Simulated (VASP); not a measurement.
# C in VASP: notebook, part 2 of 2

VASP 6.6.1.

**3. Single point, PBE+D3(BJ)**

File INCAR:

```
SYSTEM = C
  PREC = Accurate
  ENCUT = 520
  EDIFF = 1E-6
  ISMEAR = -1
  SIGMA = 0.4188
  LREAL = Auto
  LASPH = .TRUE.
  NELM = 80
  ALGO = Normal
  ISIF = 2
  LWAVE = .FALSE.
  LCHARG = .FALSE.
  GGA = PE
  IVDW = 12
  NBANDS = 61
  ISYM = 0
```

File KPOINTS:

```
Automatic mesh
0
Gamma
  1 1 1
  0.25 0.25 0.25
```

File POSCAR:

```
C
1.0
    5.9111080000      0.1283830000     -0.2596240000
    0.1283830000      5.8482670000     -0.1913210000
   -0.2596240000     -0.1913210000      6.0554800000
C
22
Direct
    0.8388520772      0.4143970833      0.1372360236
   -0.0259231907      0.7281906420      0.3763424005
    0.1994902446      0.8270895062     -0.1172980430
    0.5046968826      0.2258388628      0.9856548350
    0.6262121810      0.0855517733      0.1334438496
    1.0611339650      0.2162352209      0.0522309021
    1.2181947733      0.3024055457      0.4440175067
    0.3969553589      0.7074422465      0.5042544433
   -0.0495509738      0.5173593120      0.2923457891
    0.1219283922      0.0570612528      0.1853010088
    0.3986158866      0.4110555766     -0.1250188565
   -0.0923063976      0.9163047784     -0.2592792990
    0.7975767193      0.8209120706      0.9313941713
    0.3255655610      0.4539207251      0.4252992662
    0.0976259909      0.1105595929      0.4675521052
   -0.2282836352      0.6157931353     -0.0532302562
   -0.1077470734      1.1456357488     -0.2720566411
    1.1697384915      0.8865410607      0.3470417058
    0.4635971163      0.7871698870     -0.2104125408
    0.8041594479     -0.1356235334      0.5325801526
    0.6721237147     -0.0280603758      0.3239931282
    0.3337475396      0.6219322518     -0.0903488127
```

Potentials or basis: VASP PAW PBE potentials, release 64 (C).

Run with:

```console
$ cat potpaw_PBE.64/C/POTCAR > POTCAR
$ mpirun -np 1 vasp_std > vasp.out
```

Run time: 24 s. Hardware: 1 thread of AMD EPYC 9R45 (Zen 5), shared host; peak memory 0.27 GiB.

It converged, with:

- Free energy: -160.0399 eV
- Pressure: 0.6 GPa
- Largest force: 18.347 eV/Å
- Dispersion energy per atom: -0.155 eV

Forces on the atoms (eV/Å):
```
C     0.212  -1.850  -8.209
C    -0.068   2.912   1.865
C     2.700  -1.348  -1.578
C    -0.725   1.764  -0.247
C    -1.091  -0.275   1.824
C    -3.933   2.084  -3.139
C    -6.716 -10.810   3.503
C    -1.046  -1.691  -0.506
C     1.374   3.929   4.170
C     0.320  -2.911   0.439
C     2.258  -8.174   3.820
C    -0.792  -1.207   4.636
C    -0.068   3.886  -3.075
C     9.916  15.420   0.712
C     0.271   0.752   1.084
C     0.742  -8.672   4.200
C     3.372   3.885  -0.721
C    -0.505  -0.402   3.626
C    -4.010  -0.002  -2.996
C    -1.078  -1.858  -9.298
C     0.490   1.067   0.908
C    -1.623   3.502  -1.017
```

Stress tensor (GPa, compression positive):
```
 -2.50  19.25  -3.18
 19.25  14.77  10.88
 -3.18  10.88 -10.42
```

Caveat: the k points lie up to 1.08 Å⁻¹ apart; the atoms stand as in a frame of molecular dynamics.

**4. Single point, PBE+D3(BJ)**

File INCAR:

```
SYSTEM = C
  ALGO = Normal
  EDIFF = 1E-6
  ENCUT = 520
  GGA = PE
  ISIF = 2
  ISMEAR = -1
  ISYM = 0
  IVDW = 12
  LASPH = .True.
  LCHARG = .False.
  LREAL = Auto
  LWAVE = .False.
  NBANDS = 61
  NELM = 80
  PREC = Accurate
  SIGMA = 0.2327
```

KPOINTS is that of step 3.

File POSCAR:

```
C
1.0
    5.9111080000      0.1283830000     -0.2596240000
    0.1283830000      5.8482670000     -0.1913210000
   -0.2596240000     -0.1913210000      6.0554800000
C
22
Direct
    0.8789253020      0.5097371200      0.0923988715
    0.9989267435      0.7870641905      0.4098177626
    0.0886019529      0.7473622655      0.6655675998
    0.4978880298      0.3358295653      1.0827108553
    0.4722947110      0.1128265820      0.1083915951
    0.0520415279      0.2937115280      0.0241566999
    0.2876221615      0.4452179617      0.4897701192
    0.4108904145      0.7880859562      0.3550652312
    0.8446510731      0.6580559573      0.2864754923
    0.2103208172      0.1408157748      0.1642468222
    0.3655115227      0.4190162544      0.8773443513
    0.9947128145      0.9144523420      0.8280359701
    0.7293925294      0.7839942410      0.7880224802
    0.4403755357      0.5088390205      0.3323638503
    0.2213368846      0.1889538606      0.4055044701
    0.7587450387      0.5926473378      0.9169711242
    0.9366842773      0.1187908289      0.9188736316
    0.1967769545      0.9355704970      0.3642928889
    0.4841018869      0.7937552166      0.6004614845
    0.7747437999      0.8590295806      0.3840209996
    0.5897933899      0.9646094730      0.2515363882
    0.2998824366      0.5953607168      0.7196817900
```

Potentials or basis: VASP PAW PBE potentials, release 64 (C).

Run with:

```console
$ cat potpaw_PBE.64/C/POTCAR > POTCAR
$ mpirun -np 1 vasp_std > vasp.out
```

OUTCAR:

```text
SYSTEM = C
   EDIFF = 1E-6
   ENCUT = 520
   GGA = PE
   ISIF = 2
   ISMEAR = -1
   ISYM = 0
   IVDW = 12
   LASPH = .True.
   LREAL = Auto
   NELM = 80
   PREC = Accurate
 IVDW          = 12

 ion  position               nearest neighbor table
   1  0.879  0.510  0.092-  16 1.33   9 1.44   6 1.65
   2  0.999  0.787  0.410-   9 1.35  20 1.37  18 1.54   3 1.62
   3  0.089  0.747  0.666-  12 1.47  22 1.53   2 1.62
[... 257 lines left out ...]
  -------------------------------------------------------------------------------------
  Total      -0.12735   -18.15051   -16.09233     8.88311     5.21377     0.54846
  in kB      -0.97797  -139.38126  -123.57612    68.21511    40.03752     4.21174
  external pressure =      -87.98 kB  Pullay stress =        0.00 kB

 VOLUME and BASIS-vectors are now :
 -----------------------------------------------------------------------------
  energy-cutoff  :      520.00
  volume of cell :      208.64
      direct lattice vectors                 reciprocal lattice vectors
     5.911108000  0.128383000 -0.259624000     0.169563242 -0.003488083  0.007159687
     0.128383000  5.848267000 -0.191321000    -0.003488083  0.171239496  0.005260710
    -0.259624000 -0.191321000  6.055480000     0.007159687  0.005260710  0.165612852

 POSITION                                       TOTAL-FORCE (eV/Angst)
 -----------------------------------------------------------------------------------
      5.23688      3.07624      0.23381         1.960220     -1.076197      0.181411
      5.89941      4.65280      2.07172         6.901108      3.379778      6.190090
      0.44689      4.25481      3.86434         0.325443      2.054576      1.728797
      2.96471      2.01212      0.30734        -2.325374      6.196427     -2.438524
      2.77813      0.69974      0.51216        -0.339922     -3.578876      3.284892
      0.33906      1.71976      0.07658        -1.727761      1.873066      2.046371
[... 14 lines left out ...]
      3.54487      5.66889      1.18550        -2.573053     -1.638115      1.321206
      1.66222      3.38264      4.16626        -0.348432     -0.671065     -3.253476
 -----------------------------------------------------------------------------------
    total drift:                               -0.009918      0.004488      0.013310

  FREE ENERGIE OF THE ION-ELECTRON SYSTEM (eV)
  ---------------------------------------------------
  free  energy   TOTEN  =      -169.8961311643 eV

  energy  without entropy=     -169.0855681018  energy(sigma->0) =     -169.49084963
```

Wall time 27 s (1 thread of AMD EPYC 9R45 (Zen 5), shared host); peak memory 0.27 GiB.

What came out:

```
Free energy                : -169.8961 eV
Pressure                   : -8.8 GPa
Largest force              : 9.867 eV/Å
Dispersion energy per atom : -0.143 eV
```

Forces in eV/Å, atoms in the order of the input:
```
C    1.960 -1.076  0.181
C    6.901  3.380  6.190
C    0.325  2.055  1.729
C   -2.325  6.196 -2.439
C   -0.340 -3.579  3.285
C   -1.728  1.873  2.046
C    1.991 -5.520 -1.617
C    1.884  0.432  0.071
C    1.097 -4.766 -2.918
C    1.537  0.080  3.134
C    0.513  0.720  2.046
C   -3.087 -1.393 -2.605
C   -1.772 -3.152 -0.123
C   -1.341  2.440 -1.438
C   -0.278  2.029  0.488
C   -0.433  3.463 -3.149
C    0.830 -2.220 -2.732
C   -0.841  0.858 -1.760
C    1.173 -1.447  4.937
C   -3.145  1.937 -3.395
C   -2.573 -1.638  1.321
C   -0.348 -0.671 -3.253
```

Stress tensor (GPa, compression positive):
```
 -0.10   6.82   0.42
  6.82 -13.94   4.00
  0.42   4.00 -12.36
```

Caveat: the k points lie up to 1.08 Å⁻¹ apart; the atoms stand as in a frame of molecular dynamics.

**5. Overview**

| cell | smearing | pressure (GPa) | largest force (eV/Å) |
| --- | --- | --- | --- |
| as given, atomic positions A | fermi-dirac 0.4188 eV | 1.4 | 12.18 |
| as given, atomic positions B | fermi-dirac 0.4188 eV | 0.6 | 18.35 |
| as given, atomic positions C | fermi-dirac 0.2327 eV | -8.8 | 9.87 |

Alike in all rows: task single point; level PBE+D3(BJ); potentials or basis VASP PAW PBE potentials, release 64 (C); no spin polarisation; k mesh 1 × 1 × 1, shifted; cutoff (eV) 520.

Caveats: all runs use coarse meshes; the atoms stand as in a frame of molecular dynamics.

Total energies depend on the potentials used, so only differences within one code and one set of settings carry meaning.
